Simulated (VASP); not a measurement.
A run of VASP 6.6.1 is set up as follows.

The input INCAR:

```
ALGO = Normal ; EDIFF = 1E-6
ENCUT = 520 ; GGA = PE
ISIF = 2 ; ISMEAR = 0
ISPIN = 2 ; LASPH = T
LCHARG = F ; LDAU = T
LDAUJ = 0 0 ; LDAUL = 2 -1
LDAUPRINT = 1 ; LDAUTYPE = 2
LDAUU = 3 0 ; LMAXMIX = 4
LORBIT = 11 ; LREAL = F
LWAVE = F ; MAGMOM = 0.5 0 0
NBANDS = 23 ; NELM = 80
PREC = Accurate ; SIGMA = 0.05
```

The input KPOINTS:

```
k-points
0
Gamma
  6 6 6
```

Contents of POSCAR:

```
PtF2
1.0
    0.0000000000      2.5525506100      2.5525506100
    2.5525506100      0.0000000000      2.5525506100
    2.5525506100      2.5525506100      0.0000000000
Pt F
1 2
Direct
    0.0000000000      0.0000000000      0.0000000000
    0.2500000000      0.2500000000      0.2500000000
    0.7500000000      0.7500000000      0.7500000000
```

Potentials or basis: VASP PAW PBE potentials, release 64 (Pt, F).

Launch:

```console
$ cat potpaw_PBE.64/Pt/POTCAR potpaw_PBE.64/F/POTCAR > POTCAR
$ mpirun -np 1 vasp_std > vasp.out
```

Estimate the site moments.

Pt +1.59; F +0.22 μB.

Predict the pressure.

35.8 GPa.

Estimate the band gap on the k mesh.

none (metal or under the smearing width).

What does it give for the net moment?

2.01 μB per cell.

Eigenvalues of the final occupation matrices:
| site | spin | trace | eigenvalues |
| --- | --- | --- | --- |
| site 1 d | 1 | 4.93 | 0.95 0.95 1.01 1.01 1.01 |
| site 1 d | 2 | 3.35 | 0.49 0.49 0.49 0.94 0.94 |

Caveat: the pressure on the cell as given is tens of GPa. The state reached can hang on the start; a lower one may exist.

The PBE+U single point behind this (3 atoms in its input) needed 26 s of wall time on one MPI rank of AMD EPYC 7R43 (Zen 3). The host was shared, so the time is rough.
